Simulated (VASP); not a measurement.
Data:

```
CELL_PARAMETERS angstrom
      3.19092     0.00000     0.00000
     -1.59546     2.76342     0.00000
      0.00000     0.00000    24.84150
ATOMIC_POSITIONS crystal
  Mg 0.66667 0.33333 0.34628
  Mg 0.66667 0.33333 0.55124
  Mg 0.33333 0.66667 0.44876
  Mg 0.33333 0.66667 0.65372
```

The numbers are results of PBEsol GGA, VASP's PBE PAW potentials (set 64) (plane waves; VASP), not measurements. Numerical set-up: PREC = Normal, EDIFF = 1E-5, 400 eV cut-off, 10×10×1 Γ-centred mesh, first-order Methfessel-Paxton smearing of 0.10 eV, potentials Mg.

The ions are relaxed. Predict the relaxed structure.

```
CELL_PARAMETERS angstrom
      3.19092     0.00000     0.00000
     -1.59546     2.76342     0.00000
      0.00000     0.00000    24.84150
ATOMIC_POSITIONS crystal
  Mg 0.66667 0.33333 0.34082
  Mg 0.66667 0.33333 0.55333
  Mg 0.33333 0.66667 0.44667
  Mg 0.33333 0.66667 0.65918
```

How much energy does the relaxation gain?

The energy (σ→0) changes by -4.8 meV/atom, in 5 ionic steps.

The cell is a thin slab of four layers with vacuum, built from Mg (hcp): (001) face. Its starting layers lie closer together, relative to the in-plane lattice constant, than in bulk hcp Mg. Part of the expansion and of the energy gain therefore comes from this squeezed start, not from the surface.
